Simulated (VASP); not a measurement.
# BHO₂: constrained molecular dynamics

BHO₂, molecule in box, 4 atoms in the cell. PBE, constrained or biased molecular dynamics; PAW potentials O, B, H (PBE set).

Held coordinates: R 2 3.

## Input

INCAR:
```
SYSTEM = BHO2
PREC     = Normal         ! precision mode
EDIFF    = 1E-5           ! SCF threshold, eV
LREAL    = .False.        ! projectors in reciprocal space
ALGO     = Normal         ! electronic algorithm
NELMIN   = 4            
ISYM     = 0            
LWAVE    = .False.        ! write WAVECAR
LCHARG   = .False.        ! write CHGCAR
IBRION   = 0              ! ionic algorithm
ISIF     = 2              ! what is computed and relaxed
TEBEG    = 350          
POTIM    = 1.0            ! step
RANDOM_SEED= 533677 0 0   
ENCUT    = 400            ! plane-wave cutoff, eV
ISMEAR   = 0              ! smearing method
SIGMA    = 0.02           ! smearing width, eV
MDALGO   = 2            
SMASS    = 0            
LBLUEOUT = .True.       
NSW      = 40             ! ionic steps
```

KPOINTS:
```
k-points
0
Gamma
  1 1 1
```

ICONST:
```
R 2 3 0
R 2 4 7
A 3 2 4 7
M 2 3 4 7
P 2 3 2 4 7
W 2 3 1.59 9 14 7
cX 2 7
X 3 7
```

POSCAR:
```
BHO2
1.0
    9.0000000000      0.0000000000      0.0000000000
    0.0000000000      8.0000000000      0.0000000000
    0.0000000000      0.0000000000      8.0000000000
O B H
2 1 1
Direct
    0.3490333300      0.5548125000      0.5758875000
    0.6125666700      0.4516250000      0.5359000000
    0.4747222300      0.5058750000      0.5533999900
    0.6509666700      0.4451875000      0.4241125000
```

Commands:
```
cat potpaw_PBE.64/O/POTCAR potpaw_PBE.64/B/POTCAR potpaw_PBE.64/H/POTCAR > POTCAR
mpirun -np 1 vasp_gam > vasp.out
```

## Result

- Mean force dA/dxi (eV per unit): -0.55

The thermostat is set to 350 K; after its first fifth the run averages 407 K.

The constraints are off by 4.9e-06 at most, with SHAKETOL = 1e-05.

ICONST:
```
R 2 3 0
R 2 4 7
A 3 2 4 7
M 2 3 4 7
P 2 3 2 4 7
W 2 3 1.59 9 14 7
cX 2 7
X 3 7
```

REPORT:
```
MDALGO =   2
               SCALING =       0
                 CNEXP =     9.000   14.000
           EQUI_REGIME =      0
          SHAKEMAXITER =      1000
              SHAKETOL =   0.100000E-04
          SHAKETOLSOFT =   0.100000E-04
              SHAKESCA =    2.00000000
           RANDOM_SEED =            533677                0                0

   original number of atomic DOF:          9
   number of independent constraints:      1
   number of active DOF:                   8

========================================
         MD step No.       1
========================================

  Atomic velocities initialized by STEP_tb

  >Monit_coord
   mc> R          0.96014
   mc> A          2.04218
   mc> M          0.61569
   mc> P          1.37663
   mc> W          0.87638
   mc> cX         5.51310
   mc> X          0.47472

  SHAKE converged in   13 steps

  >Const_coord
   cc> R    1.32176   1.32176  0.250851E-05

  >Blue_moon
        lambda        |z|^(-1/2)    GkT           |z|^(-1/2)*(lambda+GkT)
   b_m> -0.686890E+01  0.254002E+01  0.296369E-13 -0.174471E+02

  >Energies
                    E_tot             E_pot             E_kin               EPS                ES
[... 57 lines left out ...]
   mc> M          0.63983
   mc> P          1.29308
   mc> W          0.87637
   mc> cX         5.44420
   mc> X          0.47516

  SHAKE converged in    9 steps

  >Const_coord
   cc> R    1.32176   1.32176  0.310776E-05

  >Blue_moon
        lambda        |z|^(-1/2)    GkT           |z|^(-1/2)*(lambda+GkT)
   b_m> -0.529951E+00  0.254002E+01  0.259292E-13 -0.134608E+01

  >Energies
                    E_tot             E_pot             E_kin               EPS                ES
   e_b>   -0.25299300E+02   -0.25353390E+02    0.20198015E+00    0.26041854E-01   -0.17351031E+00

  >Temperature
               T_sim     T_inst
   tmprt>    350.000    585.967

  >Thermostat:
           s(n+1) sdot(n+1)      s(n)   sdot(n)        Qs
   s_b>  -0.66546   0.05864  -0.71910   0.04865   0.00262

           RANDOM_SEED =            533677               24                0
```

Limits: the run is only 0.04 ps long, so its averages are rough.

VASP 6.6.1 took 127 s on 1 core (Intel Xeon Platinum 8375C @ 2.90GHz (Ice Lake)), a shared host.
